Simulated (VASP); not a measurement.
# A slab model of Al(100), strained, part 2 of 3

Wanted: how Al(100), strained relaxes, and what it costs to take an electron out.

VASP 6.6.1; PBE; plane waves and PAW (Al).

So far. Step 2 (Surface relaxation): The run ended after 3 ionic steps, 0.002 eV below its first step, once the forces on the free atoms met EDIFFG = -0.03.

## (3) Potential and states of the slab

A static run writes the electrostatic potential without exchange and correlation (LVHAR), which is flat in the vacuum and gives the level to count from. The dipole correction cancels the field that unlike faces would set up across the vacuum.

INCAR

```
SYSTEM = Al
PREC = Normal
ENCUT = 300
EDIFF = 1E-06
NELM = 120
ISMEAR = -1
SIGMA = 0.1
LREAL = .FALSE.
ALGO = Fast
GGA = PE
NBANDS = 32
LORBIT = 11
LWAVE = .FALSE.
LCHARG = .TRUE.
IDIPOL = 3
LDIPOL = .TRUE.
DIPOL = 0.5 0.5 0.5
LVHAR = .TRUE.
LVACPOTAV = .TRUE.
LELF = .TRUE.
NEDOS = 1500
```

POSCAR

```
Al
1.0
    3.9880822500      0.0000000000      0.0000000000
    0.0000000000      3.9880822500      0.0000000000
    0.0000000000      0.0000000000     24.1503384518
Al
8
Direct
    0.0000000000      0.5000000000      0.3723817236
    0.5000000000      0.0000000000      0.3723817236
    0.0000000000      0.0000000000      0.4578931470
    0.5000000000      0.5000000000      0.4578931470
    0.0000000000      0.5000000000      0.5421068530
    0.5000000000      0.0000000000      0.5421068530
    0.0000000000      0.0000000000      0.6276182764
    0.5000000000      0.5000000000      0.6276182764
```

KPOINTS

```
Automatic mesh
0
Gamma
8 8 1
0 0 0
```

KPOINTS_OPT

```
Line mode
14
Line-mode
Reciprocal
  0.50000000   0.50000000   0.00000000 M
  0.00000000   0.00000000   0.00000000 GAMMA

  0.00000000   0.00000000   0.00000000 GAMMA
  0.00000000   0.50000000   0.00000000 X

  0.00000000   0.50000000   0.00000000 X
  0.50000000   0.50000000   0.00000000 M
```

PAW data sets: Al (PBE family, release 64).

Started as:

```sh
mpirun -np 4 vasp_std
```

Log:

```text
[banner, memory and clock lines left out]
running    4 mpi-ranks, on    1 nodes
 distrk:  each k-point on    4 cores,    1 groups
 distr:  one band on    1 cores,    4 groups

 POSCAR found type information on POSCAR Al
 POSCAR found :  1 types and       8 ions
 LDA part: xc-table for (Slater+PW92), standard interpolation
 POSCAR, INCAR and KPOINTS ok, starting setup
 FFT: planning ... GRIDC
 FFT: planning ... GRID_SOFT
 FFT: planning ... GRID
 WAVECAR not read
 entering main loop
       N       E                     dE             d eps       ncg     rms          rms(c)
DAV:   1     0.360318060270E+02    0.36032E+02   -0.52861E+03   960   0.345E+02
DAV:   2    -0.265504865648E+02   -0.62582E+02   -0.59513E+02  1288   0.817E+01
DAV:   3    -0.293108964899E+02   -0.27604E+01   -0.27039E+01  1216   0.159E+01
DAV:   4    -0.294320031641E+02   -0.12111E+00   -0.12106E+00  1496   0.388E+00
DAV:   5    -0.294344407989E+02   -0.24376E-02   -0.24375E-02  1416   0.482E-01    0.419E+00
RMM:   6    -0.283555129771E+02    0.10789E+01   -0.15059E-01  1071   0.744E-01    0.228E+00
RMM:   7    -0.282195251497E+02    0.13599E+00   -0.10922E-01  1127   0.694E-01    0.114E+00
RMM:   8    -0.281687726052E+02    0.50753E-01   -0.57915E-02  1206   0.576E-01    0.308E-01
RMM:   9    -0.281642811442E+02    0.44915E-02   -0.71842E-03  1216   0.274E-01    0.117E-01
RMM:  10    -0.281623027788E+02    0.19784E-02   -0.28825E-03  1255   0.166E-01    0.744E-02
RMM:  11    -0.281628452033E+02   -0.54242E-03   -0.13988E-03  1277   0.110E-01    0.304E-02
RMM:  12    -0.281641566165E+02   -0.13114E-02   -0.50716E-04  1274   0.672E-02    0.152E-02
RMM:  13    -0.281646030981E+02   -0.44648E-03   -0.13752E-04  1351   0.381E-02    0.274E-02
RMM:  14    -0.281648106327E+02   -0.20753E-03   -0.34812E-05  1278   0.189E-02    0.196E-02
RMM:  15    -0.281650002508E+02   -0.18962E-03   -0.19049E-05  1262   0.125E-02    0.118E-02
RMM:  16    -0.281650928193E+02   -0.92569E-04   -0.79462E-06  1251   0.807E-03    0.533E-03
RMM:  17    -0.281650887764E+02    0.40429E-05   -0.29509E-06  1112   0.495E-03    0.311E-03
RMM:  18    -0.281651123975E+02   -0.23621E-04   -0.14529E-06  1040   0.333E-03    0.973E-04
RMM:  19    -0.281651354069E+02   -0.23009E-04   -0.14346E-06  1046   0.272E-03    0.146E-03
RMM:  20    -0.281651443322E+02   -0.89254E-05   -0.49963E-07  1021   0.184E-03    0.499E-04
RMM:  21    -0.281651465768E+02   -0.22445E-05   -0.10652E-07   876   0.130E-03    0.243E-04
RMM:  22    -0.281651467842E+02   -0.20743E-06   -0.37404E-08   709   0.967E-04
|                                                                             |
|           W    W    AA    RRRRR   N    N  II  N    N   GGGG   !!!           |
|           W    W   A  A   R    R  NN   N  II  NN   N  G    G  !!!           |
|           W    W  A    A  R    R  N N  N  II  N N  N  G       !!!           |
|           W WW W  AAAAAA  RRRRR   N  N N  II  N  N N  G  GGG   !            |
|           WW  WW  A    A  R   R   N   NN  II  N   NN  G    G                |
|           W    W  A    A  R    R  N    N  II  N    N   GGGG   !!!           |
|                                                                             |
|     Did not find any points to average over, which means that no vacuum     |
|     field-free region was found. Please increase the size of  your cell     |
|     in the dimension of the dipole correction to obtain accurate            |
|     workfunction values.                                                    |
|                                                                             |

   1 F= -.28165147E+02 E0= -.28111298E+02  d E =-.107697E+00
 Start KPOINTS_OPT (optional k-point list driver)
k-point batch [1-15\42]
       N       E                     dE             ncg
DAV:   1    -0.527068001695E+03   -0.51016E+04      960
DAV:   2    -0.141325852024E+04   -0.88619E+03     1256
DAV:   3    -0.145302788156E+04   -0.39769E+02     1224
DAV:   4    -0.145434516393E+04   -0.13173E+01     1392
DAV:   5    -0.145438319258E+04   -0.38029E-01     1352
DAV:   6    -0.145438536510E+04   -0.21725E-02     1504
DAV:   7    -0.145438542021E+04   -0.55116E-04     1328
DAV:   8    -0.145438542312E+04   -0.29034E-05     1008
DAV:   9    -0.145438542327E+04   -0.15541E-06      800
[...]
k-point batch [31-42\42]
       N       E                     dE             ncg
DAV:   1     0.785750638323E+03   -0.71428E+04      768
DAV:   2     0.116024176154E+03   -0.66973E+03     1032
DAV:   3     0.891010275979E+02   -0.26923E+02     1024
DAV:   4     0.880190676862E+02   -0.10820E+01     1144
DAV:   5     0.879955878323E+02   -0.23480E-01     1088
DAV:   6     0.879939798963E+02   -0.16079E-02     1224
DAV:   7     0.879939461573E+02   -0.33739E-04     1072
DAV:   8     0.879939442611E+02   -0.18962E-05      824
DAV:   9     0.879939441530E+02   -0.10808E-06      608
```

Wall time 23 s (4 MPI ranks of Intel Xeon 6975P-C (Granite Rapids), shared host); peak memory 0.55 GiB.

Parts of OUTCAR (step 3):

```text
 Found     15 irreducible k-points:

   k-points           NKPTS =     15   k-points in BZ     NKDIM =     15   number of bands    NBANDS=     32

   NELECT =      24.0000    total number of electrons

 E-fermi :  -0.0283

 k-point     1 :       0.0000    0.0000    0.0000
  band No.  band energies     occupation
    ...
      7      -2.1622      2.00000
      8      -1.0775      1.99994
      9      -1.0775      1.99994
     10      -0.9208      1.99973
     11      -0.9208      1.99973
     12       0.5001      0.01010
     13       0.5001      0.01010
     14       0.8397      0.00034
     15       0.8397      0.00034
     16       1.2473      0.00001
    ...

 k-point     2 :       0.1250    0.0000    0.0000
  band No.  band energies     occupation
    ...
      7      -2.2146      2.00000
      8      -2.0270      2.00000
      9      -0.9446      1.99979
     10      -0.7539      1.99859
     11      -0.5407      1.98817
     12       0.5327      0.00729
     13       0.9302      0.00014
     14       0.9723      0.00009
     15       1.3803      0.00000
     16       1.9982      0.00000
    ...

  Total       -1.6089721     -1.6089721      0.1331203      0.0000000      0.0000000      0.0000000
  in kB       -6.7113157     -6.7113157      0.5552691      0.0000000      0.0000000      0.0000000
  external PRESSURE =      -4.2891208 kB  Pullay stress =       0.0000000 kB

 POSITION                                       TOTAL-FORCE (eV/Angst)
 -----------------------------------------------------------------------------------
      0.00000      1.99404      8.99314         0.000000     -0.000000     -0.016330
      1.99404      0.00000      8.99314        -0.000000     -0.000000     -0.016330
      0.00000      0.00000     11.05827         0.000000      0.000000     -0.010612
      1.99404      1.99404     11.05827        -0.000000      0.000000     -0.010612
      0.00000      1.99404     13.09206         0.000000      0.000000      0.010612
      1.99404      0.00000     13.09206        -0.000000     -0.000000      0.010612
      0.00000      0.00000     15.15719         0.000000      0.000000      0.016330
      1.99404      1.99404     15.15719         0.000000      0.000000      0.016330
 -----------------------------------------------------------------------------------
    total drift:                               -0.000000     -0.000000      0.000000

  FREE ENERGIE OF THE ION-ELECTRON SYSTEM (eV)
  ---------------------------------------------------
  free  energy   TOTEN  =       -28.1651467842 eV

  energy  without entropy=      -28.0574496294  energy(sigma->0) =      -28.11129821

 vacuum level on the upper side and lower side of the slab         4.240         4.240

[... 9 parts as in an earlier step ...]

[... 6 further parts left out ...]
```

This step gave:

| Property | Result |
| --- | --- |
| electronic cycles | 22 |
| Fermi energy | -0.0283 eV |
| DOS at the Fermi level | 3.270 states/eV/cell |
| vacuum levels | 4.24, 4.24 eV |
| work functions of the upper and lower face | 4.268, 4.268 eV |

The electronic bands at the labelled points (eV, zero at the Fermi level; # counts the bands kept):

```csv
point,#8,#9,#10,#11,#12,#13,#14,#15
M,-4.77,-2.77,-2.77,-2.77,-2.77,-0.02,-0.02,-0.02
0.46 of the way,-3.16,-1.84,-1.84,-1.10,-0.89,0.22,0.89,0.89
Γ,-1.05,-1.05,-0.89,-0.89,0.53,0.53,0.87,0.87
0.54 of the way,-1.70,-1.51,-0.43,-0.28,0.33,1.13,1.48,1.87
X,-2.22,-0.19,-0.19,0.02,0.02,1.08,1.08,1.35
0.46 of the way,-3.09,-1.77,-1.77,-1.75,-1.75,0.24,0.24,0.47
M,-4.77,-2.77,-2.77,-2.77,-2.77,-0.02,-0.02,-0.02
```

The density of states has structure finer than the step of the table below, so its rows give means over 0.5 eV, whole bins alone (the curve runs from -11.7 to 7.91 eV). Peaks (eV: height): total -2.10: 4.68, -0.39: 4.52, 1.01: 5.44, 2.40: 5.45, 4.73: 6.39, 5.66: 7.31, 6.75: 6.93; Al s -6.98: 0.577, -5.74: 0.520, -4.35: 0.424, -3.65: 0.643, -2.10: 0.502, -0.86: 0.422, 1.01: 0.427; Al p -2.10: 0.668, -0.39: 0.710, 1.01: 0.860, 2.40: 0.833, 4.26: 0.897, 5.66: 0.972, 6.75: 1.02.

Means over bins of 0.077 eV. Density of states against energy, zero at the Fermi level; means over each step; values in states/eV/cell:

```csv
energy (eV),total,Al s,Al p
-11.0,0.0587,0.0156,3.9e-4
-10.5,0.514,0.134,0.00628
-10.0,0.710,0.180,0.0144
-9.5,0.849,0.205,0.0264
-9.0,1.26,0.298,0.0452
-8.5,1.32,0.299,0.0597
-8.0,1.63,0.355,0.0880
-7.5,1.05,0.221,0.0642
-7.0,2.42,0.488,0.167
-6.5,1.92,0.379,0.140
-6.0,1.96,0.361,0.165
-5.5,2.35,0.410,0.219
-5.0,2.14,0.357,0.214
-4.5,2.25,0.377,0.219
-4.0,2.55,0.399,0.265
-3.5,3.60,0.518,0.418
-3.0,2.29,0.333,0.259
-2.5,2.86,0.324,0.401
-2.0,4.19,0.453,0.600
-1.5,2.95,0.297,0.434
-1.0,3.60,0.322,0.543
-0.5,3.84,0.322,0.590
0.0,3.29,0.242,0.530
0.5,3.06,0.292,0.439
1.0,4.78,0.374,0.750
1.5,3.49,0.277,0.487
2.0,3.49,0.274,0.474
2.5,5.09,0.372,0.764
3.0,4.04,0.320,0.567
3.5,4.64,0.296,0.660
4.0,5.67,0.371,0.817
4.5,6.15,0.317,0.809
5.0,5.57,0.249,0.596
5.5,6.30,0.316,0.838
6.0,6.01,0.257,0.745
6.5,5.70,0.206,0.821
7.0,6.10,0.221,0.858
7.5,3.74,0.158,0.635
```

The planar average of the electrostatic potential oscillates, so the rows of the table below give means over windows of 1 Å about each position, cut where the curve ends. Its maxima inside the range that stand out by 2 % of the span (Å: eV): 10.1: -1.81, 12.1: -1.96, 14.1: -1.81. Its minima: 8.9: -15.5, 11.1: -15.8, 13.1: -15.8, 15.2: -15.5.

Zero at the Fermi level. The planar average of the electrostatic potential by height; means over each step:

height (Å), planar average of the electrostatic potential (eV) and a bar from the least value:
```
        0        4.3 ##############################
        1        4.3 ##############################
        2        4.3 ##############################
        3        4.3 ##############################
        4        4.3 ##############################
        5        4.3 ##############################
        6        4.2 ##############################
        7        3.8 #############################
        8       -0.4 ######################
        9      -12.5 
       10       -3.4 ################
       11      -12.6 
       12       -3.8 ################
       13      -12.4 
       14       -3.8 ################
       15      -11.9 #
       16       -2.2 ##################
       17        3.6 #############################
       18        4.2 ##############################
       19        4.3 ##############################
       20        4.3 ##############################
       21        4.3 ##############################
       22        4.3 ##############################
       23        4.3 ##############################
       24        4.3 ##############################
```

Density of states in the PAW spheres, an atom over height of the layer and energy from the Fermi level.

Values in states/eV, 22 rows by 4 columns, each cell a mean:
```
0.095 0.072 0.072 0.095
0.114 0.076 0.076 0.114
0.124 0.113 0.113 0.124
0.122 0.108 0.108 0.122
0.098 0.075 0.075 0.098
0.109 0.089 0.089 0.109
0.141 0.121 0.121 0.141
0.118 0.104 0.104 0.118
0.075 0.062 0.062 0.075
0.084 0.084 0.084 0.084
0.115 0.119 0.119 0.115
0.098 0.088 0.088 0.098
0.081 0.073 0.073 0.081
0.076 0.069 0.069 0.076
0.066 0.073 0.073 0.066
0.075 0.077 0.077 0.075
0.085 0.077 0.077 0.085
0.049 0.046 0.046 0.049
0.078 0.072 0.072 0.078
0.075 0.093 0.093 0.075
0.036 0.037 0.037 0.036
0.042 0.055 0.055 0.042
```
Columns: height of the layer (Å) from 9 to 15.2; rows upwards: energy from the Fermi level (eV) from -7.9 to 0.5.

ELF in the ca plane at fractional y = 0.000, with atoms of Al within 0.2 Å of it. It is the smooth field of the valence electrons, not physical close to the nuclei.

Ten even steps from '0' (0.00) to '9' (0.79), each cell a mean:
```
00000000012333346520256433455213799631000000
00000000124666566754577655667657997521000000
00000001257987677766677765776677875310000000
00000001479974356544467522565444432100000000
00000002589950025432356300255322221000000000
00000002579962135533456411365433322100000000
00000001368986567655567644676566654210000000
00000000236777667765677666677668986420000000
00000000113444456642366544566435898631000000
00000000011222345410146432354102799731000000
```
Columns run along c (16.0 Å, from fractional 0.17 to 0.83 of the cell), rows up along a (4.0 Å). Atoms in or near the plane, at fractional coordinates: Al at (0.37, 0.50), Al at (0.46, 0.00), Al at (0.54, 0.50), Al at (0.63, 0.00).

Electrostatic potential energy in the ca plane at fractional y = 0.000, with atoms of Al within 0.2 Å of it. With pseudopotentials it is smooth inside the atoms' cores, unlike the true potential.

Ten even steps from '0' (-74 eV) to '9' (4 eV), each cell a mean:
```
99999999999999999730158999998400489999999999
99999999999999999875689999998766789999999999
99999999999988889998899887899988999999999999
99999999999862258999998732489999999999999999
99999999999830027999998500169999999999999999
99999999999840038999998610279999999999999999
99999999999976678999999865789999999999999999
99999999999998899988889988999888899999999999
99999999999999999852378999998622689999999999
99999999999999999710048999998300279999999999
```
Columns run along c (16.0 Å, from fractional 0.17 to 0.83 of the cell; values clipped at the 3rd and 97th percentile), rows up along a (4.0 Å). Atoms in or near the plane, at fractional coordinates: Al at (0.37, 0.50), Al at (0.46, 0.00), Al at (0.54, 0.50), Al at (0.63, 0.00).

Valence density in the ca plane at fractional y = 0.000, with atoms of Al within 0.2 Å of it. It is the smooth field of the valence electrons, not physical close to the nuclei.

Values in e/Å³, 6 rows by 16 columns, each cell a mean:
```
0.00 0.00 0.00 0.02 0.09 0.15 0.17 0.14 0.18 0.15 0.18 0.12 0.10 0.01 0.00 0.00
0.00 0.00 0.00 0.04 0.15 0.19 0.19 0.19 0.20 0.19 0.19 0.16 0.06 0.01 0.00 0.00
0.00 0.00 0.00 0.05 0.12 0.11 0.16 0.14 0.16 0.09 0.16 0.10 0.04 0.01 0.00 0.00
0.00 0.00 0.00 0.05 0.14 0.14 0.16 0.15 0.18 0.13 0.17 0.11 0.04 0.01 0.00 0.00
0.00 0.00 0.00 0.03 0.13 0.18 0.20 0.19 0.20 0.18 0.20 0.17 0.08 0.01 0.00 0.00
0.00 0.00 0.00 0.02 0.08 0.13 0.15 0.10 0.17 0.14 0.16 0.08 0.10 0.01 0.00 0.00
```
Columns run along c (16.0 Å, from fractional 0.17 to 0.83 of the cell), rows up along a (4.0 Å). Atoms in or near the plane, at fractional coordinates: Al at (0.37, 0.50), Al at (0.46, 0.00), Al at (0.54, 0.50), Al at (0.63, 0.00).

The density of states holds every band computed, so its fall toward the upper end of the range is no gap.

The map of layer states is cut here 0.5 eV above the Fermi level, so it leaves out the states above that.

The vacuum level lies 4.27 eV above the Fermi level at the upper face; both faces agree, as the slab has next to no dipole.

The program found no field-free point at its default tolerance, but its printed level agrees with the flat part of the planar average.

On this mesh the fine structure of the density of states is sampling noise, and high empty states may be cut by the number of bands.

[end of part 2 of 3]

[Lines on the potential files, build, host, timing and source positions are cut from VASP's logs without a mark.]

[Logs are printed without paths, hosts, clocks, repeated set-up lines and the standing remarks that a program may print on its own settings, such as how far it seeks lower states.]

[Hosts, paths, dates, database ids (printed as entryN), source tags and the programs' standing remarks are cut or masked in the printed files.]

[In band tables of VASP the shares of atoms and orbitals are scaled to a sum of 1 inside the atoms' spheres.]

[Runs that stopped without an error message from VASP are left out.]
